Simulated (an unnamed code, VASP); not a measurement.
## BN in two plane-wave programs

Wanted: the spread between two codes on one cell, functional and k mesh. The cell is generated by rule, not measured, and may not be a known phase. The cell is taken from a series of runs on this material, whose earlier steps may have relaxed, scaled, displaced or heated it; both programs get it as it stands.

Program: the unnamed code. Level of theory: plane waves, with VASP 6.6.1 beside it; PBEsol. Results are calculated unless marked as measured.

## 1. Set-up

It takes space group Fm-3m (No. 225, cubic). The conventional cell has a = 3.482 Å, b = 3.482 Å, c = 3.482 Å, α = 90.00°, β = 90.00°, γ = 90.00°. Nearest to B lie 6 N at 1.74 Å. Nearest to N lie 6 B at 1.74 Å. Farther neighbours and most contacts between anions are not listed.

## 2. VASP: zone-centre phonons, PBEsol, pair 1

Second derivatives magnify differences that forces hide, and they need a tight electronic threshold.

Lines of VASP's logs that name or quote its potential files are left out.

Contents of INCAR:

```
SYSTEM = BN
PREC = Accurate
ENCUT = 600
EDIFF = 1E-08
NELM = 120
ISMEAR = 0
SIGMA = 0.01
LREAL = .FALSE.
ALGO = Normal
GGA = PS
NBANDS = 10
LORBIT = 11
LWAVE = .FALSE.
LCHARG = .FALSE.
ISIF = 2
IBRION = 8
LASPH = .TRUE.
GGA_COMPAT = .FALSE.
EFERMI = MIDGAP
KPAR = 2
```

Contents of POSCAR:

```
BN
1.0
    0.0000000000      1.7411762025      1.7411762025
    1.7411762025      0.0000000000      1.7411762025
    1.7411762025      1.7411762025      0.0000000000
B N
1 1
Direct
    0.0000000000      0.0000000000      0.0000000000
    0.5000000000      0.5000000000      0.5000000000
```

Contents of KPOINTS:

```
Automatic mesh
0
Gamma
12 12 12
0 0 0
```

The projector-augmented-wave data sets are B and N (PBE family, release 64).

Run with:

```bash
$ mpirun -np 2 vasp_std
```

Numbers of over 12 decimals in the logs are rounded to 6 here.

Log:

```text
[banner, memory and clock lines left out]
running    2 mpi-ranks, on    1 nodes
 distrk:  each k-point on    1 cores,    2 groups
 distr:  one band on    1 cores,    1 groups

 POSCAR found type information on POSCAR B N
 POSCAR found :  2 types and       2 ions
|                                                                             |
|               ----> ADVICE to this user running VASP <----                  |
|                                                                             |
|     You enforced a specific xc type in the INCAR file but a different       |
|     [... a line on the potential file left out ...]
|     I HOPE YOU KNOW WHAT YOU ARE DOING!                                     |
|                                                                             |

 LDA part: xc-table for (Slater+PW92), standard interpolation
 POSCAR, INCAR and KPOINTS ok, starting setup
 FFT: planning ... GRIDC
 FFT: planning ... GRID_SOFT
 FFT: planning ... GRID
 WAVECAR not read
 entering main loop
       N       E                     dE             d eps       ncg     rms          rms(c)
DAV:   1     0.144621461363E+02    0.14462E+02   -0.56799E+03  1488   0.919E+02
DAV:   2    -0.151388451580E+02   -0.29601E+02   -0.28144E+02  1778   0.187E+02
DAV:   3    -0.157705783289E+02   -0.63173E+00   -0.62991E+00  1608   0.228E+01
DAV:   4    -0.157713585639E+02   -0.78024E-03   -0.78019E-03  1606   0.891E-01
DAV:   5    -0.157713590352E+02   -0.47122E-06   -0.47127E-06  1596   0.231E-02    0.612E+00
DAV:   6    -0.149894696458E+02    0.78189E+00   -0.38587E+00  1688   0.116E+01    0.240E+00
DAV:   7    -0.149881938979E+02    0.12757E-02   -0.70119E-02  1556   0.241E+00    0.156E+00
DAV:   8    -0.149874183345E+02    0.77556E-03   -0.32824E-03  1510   0.466E-01    0.273E-01
DAV:   9    -0.149872336766E+02    0.18466E-03   -0.76998E-04  1582   0.184E-01    0.722E-02
DAV:  10    -0.149872369097E+02   -0.32331E-05   -0.27372E-05  1568   0.416E-02    0.507E-03
DAV:  11    -0.149872365771E+02    0.33260E-06   -0.80010E-07  1630   0.670E-03    0.242E-03
DAV:  12    -0.149872365575E+02    0.19561E-07   -0.19223E-08  1188   0.134E-03    0.148E-04
DAV:  13    -0.149872365556E+02    0.19286E-08   -0.35950E-09   804   0.412E-04
   1 F= -.14987237E+02 E0= -.14987237E+02  d E =0.000000E+00
 Linear response reoptimize wavefunctions to high precision
DAV:   1    -0.149872365541E+02    0.14411E-08   -0.10288E-10   864   0.131E-04
DAV:   2    -0.149872365541E+02   -0.11141E-10   -0.19618E-12   776   0.186E-05
 Linear response DOF=           2
 Linear response progress:
  Degree of freedom:   1/  2
       N       E                     dE             d eps       ncg     rms          rms(c)
RMM:   1    -0.342951124487E-01   -0.34295E-01   -0.10340E-02  7572   0.120E+00
RMM:   2    -0.328821060537E-01    0.14130E-02   -0.50692E-04  4944   0.222E-01    0.143E-01
RMM:   3    -0.329300274346E-01   -0.47921E-04   -0.10602E-04  4619   0.776E-02    0.765E-02
RMM:   4    -0.333751401808E-01   -0.44511E-03   -0.99641E-05  4532   0.764E-02    0.874E-03
RMM:   5    -0.333835625051E-01   -0.84223E-05   -0.11923E-06  5098   0.103E-02    0.121E-03
RMM:   6    -0.333802355149E-01    0.33270E-05    0.56652E-10  5128   0.552E-04    0.586E-04
RMM:   7    -0.333778387562E-01    0.23968E-05   -0.33204E-10  5165   0.420E-04    0.311E-05
RMM:   8    -0.333779214456E-01   -0.82689E-07    0.10936E-09  5205   0.219E-05    0.160E-05
RMM:   9    -0.333779077871E-01    0.13658E-07    0.13406E-09  4511   0.134E-05    0.519E-07
RMM:  10    -0.333779087995E-01   -0.10124E-08    0.13198E-09  2485   0.827E-06    0.203E-07
 first order change of Fermi-energy  -0.55469E-03
 force on displaced ion       1 direction 1 :  10.439   0.000   0.000
 Linear response progress:
  Degree of freedom:   2/  2
       N       E                     dE             d eps       ncg     rms          rms(c)
RMM:   1    -0.227440233402E+00   -0.22744E+00    0.87119E-02  6809   0.317E+00
RMM:   2    -0.227441836175E+00   -0.16028E-05   -0.21604E-03  4945   0.493E-01    0.219E-01
RMM:   3    -0.228365820245E+00   -0.92398E-03   -0.40804E-04  4541   0.164E-01    0.114E-01
RMM:   4    -0.230406598818E+00   -0.20408E-02   -0.38637E-04  4563   0.154E-01    0.234E-02
RMM:   5    -0.230488418278E+00   -0.81819E-04   -0.57076E-06  5150   0.269E-02    0.165E-03
RMM:   6    -0.230509114388E+00   -0.20696E-04   -0.43123E-08  4668   0.190E-03    0.785E-04
RMM:   7    -0.230511743275E+00   -0.26289E-05   -0.46950E-09  5202   0.739E-04    0.626E-05
RMM:   8    -0.230511684839E+00    0.58435E-07    0.15138E-09  4994   0.596E-05    0.267E-05
RMM:   9    -0.230511342640E+00    0.34220E-06    0.17850E-09  5246   0.320E-05    0.116E-06
RMM:  10    -0.230511362236E+00   -0.19596E-07    0.17401E-09  3933   0.175E-05    0.411E-07
RMM:  11    -0.230511363566E+00   -0.13300E-08    0.15257E-09  2567   0.171E-05    0.391E-08
 first order change of Fermi-energy   0.18666E-02
 force on displaced ion       2 direction 1 :  10.432   0.000   0.000
 Linear response finished
```

From OUTCAR (step 2):

```text
ion  position               nearest neighbor table
   1  0.000  0.000  0.000-   2 1.74   2 1.74   2 1.74   2 1.74   2 1.74   2 1.74
   2  0.500  0.500  0.500-   1 1.74   1 1.74   1 1.74   1 1.74   1 1.74   1 1.74

  LATTYP: Found a face centered cubic cell.
 ALAT       =     3.4823524050

 Subroutine GETGRP returns: Found 48 space group operations
 (whereof 48 operations were pure point group operations)

The static configuration has the point symmetry O_h .

 Found     72 irreducible k-points:

   k-points           NKPTS =     72   k-points in BZ     NKDIM =     72   number of bands    NBANDS=     10

   dimension x,y,z NGX =    20 NGY =   20 NGZ =   20
   dimension x,y,z NGXF=    40 NGYF=   40 NGZF=   40

   ENCUT  =  600.0 eV  44.10 Ry    6.64 a.u.   4.92  4.92  4.92*2*pi/ulx,y,z

   NELECT =       8.0000    total number of electrons

 k-points in reciprocal lattice and weights: Automatic mesh
   0.00000000  0.00000000  0.00000000       0.001
   0.08333333  0.00000000  0.00000000       0.005
   0.16666667  0.00000000  0.00000000       0.005
   0.25000000  0.00000000  0.00000000       0.005
   0.33333333  0.00000000  0.00000000       0.005
   0.41666667  0.00000000  0.00000000       0.005
   0.50000000  0.00000000  0.00000000       0.002
   0.08333333  0.08333333  0.00000000       0.003
   0.16666667  0.08333333  0.00000000       0.014
[...]
-0.33333333  0.50000000  0.16666667       0.007
  -0.25000000  0.50000000  0.25000000       0.003

 average (electrostatic) potential at core
       1 -24.2805       2 -58.2496

  Total        0.0137089      0.0137089      0.0137089     -0.0000000      0.0000000     -0.0000000
  in kB        2.0804414      2.0804414      2.0804414     -0.0000000      0.0000000     -0.0000000
  external PRESSURE =       2.0804414 kB  Pullay stress =       0.0000000 kB

  energy-cutoff  :      600.00
  volume of cell :       10.56
      direct lattice vectors                 reciprocal lattice vectors
     0.000000000  1.741176202  1.741176202    -0.287162206  0.287162206  0.287162206
     1.741176202  0.000000000  1.741176202     0.287162206 -0.287162206  0.287162206
     1.741176202  1.741176202  0.000000000     0.287162206  0.287162206 -0.287162206

 POSITION                                       TOTAL-FORCE (eV/Angst)
 -----------------------------------------------------------------------------------
      0.00000      0.00000      0.00000         0.000000     -0.000000      0.000000
      1.74118      1.74118      1.74118        -0.000000      0.000000      0.000000
 -----------------------------------------------------------------------------------
    total drift:                                0.000000      0.000000      0.000000

 Eigenvectors and eigenvalues of the dynamical matrix
 ----------------------------------------------------

   1 f  =    0.003305 THz     0.020763 2PiTHz    0.110227 cm-1     0.013666 meV
             X         Y         Z           dx          dy          dz
      0.000000  0.000000  0.000000     0.221078   -0.582584   -0.217431
      1.741176  1.741176  1.741176     0.251671   -0.663204   -0.247520

   2 f  =    0.003305 THz     0.020763 2PiTHz    0.110227 cm-1     0.013666 meV
             X         Y         Z           dx          dy          dz
      0.000000  0.000000  0.000000     0.621818    0.205354    0.082024
      1.741176  1.741176  1.741176     0.707867    0.233771    0.093375

   3 f  =    0.003305 THz     0.020763 2PiTHz    0.110227 cm-1     0.013666 meV
             X         Y         Z           dx          dy          dz
      0.000000  0.000000  0.000000     0.004751    0.232340   -0.617699
      1.741176  1.741176  1.741176     0.005409    0.264491   -0.703178

   4 f/i=   20.446904 THz   128.471690 2PiTHz  682.035318 cm-1    84.561564 meV
             X         Y         Z           dx          dy          dz
      0.000000  0.000000  0.000000     0.000000    0.751295   -0.000000
      1.741176  1.741176  1.741176    -0.000000   -0.659967   -0.000000

   5 f/i=   20.446904 THz   128.471690 2PiTHz  682.035318 cm-1    84.561564 meV
             X         Y         Z           dx          dy          dz
      0.000000  0.000000  0.000000     0.000000    0.000000   -0.751295
      1.741176  1.741176  1.741176     0.000000   -0.000000    0.659967

   6 f/i=   20.446904 THz   128.471690 2PiTHz  682.035318 cm-1    84.561564 meV
             X         Y         Z           dx          dy          dz
      0.000000  0.000000  0.000000     0.751295   -0.000000    0.000000
      1.741176  1.741176  1.741176    -0.659967    0.000000   -0.000000

 ELASTIC MODULI CONTR FROM IONIC RELAXATION (kBar)
 Direction    XX          YY          ZZ          XY          YZ          ZX
 --------------------------------------------------------------------------------
 XX           0.0000      0.0000      0.0000      0.0000      0.0000      0.0000
 YY           0.0000      0.0000      0.0000      0.0000      0.0000      0.0000
 ZZ           0.0000      0.0000      0.0000      0.0000      0.0000      0.0000
 XY           0.0000      0.0000      0.0000      0.0000      0.0000      0.0000
 YZ           0.0000      0.0000      0.0000      0.0000      0.0000      0.0000
 ZX           0.0000      0.0000      0.0000      0.0000      0.0000      0.0000
 --------------------------------------------------------------------------------
```

[end of part 1 of 2]

[Lines on the potential files, build, host, timing and source positions are cut from VASP's logs without a mark.]

[Logs are printed without paths, hosts, clocks, repeated set-up lines and the standing remarks that a program may print on its own settings, such as how far it seeks lower states.]

[Hosts, paths, dates, database ids (printed as entryN), source tags and the programs' standing remarks are cut or masked in the printed files.]

[VASP runs that did not converge can be left out without a line of their own.]
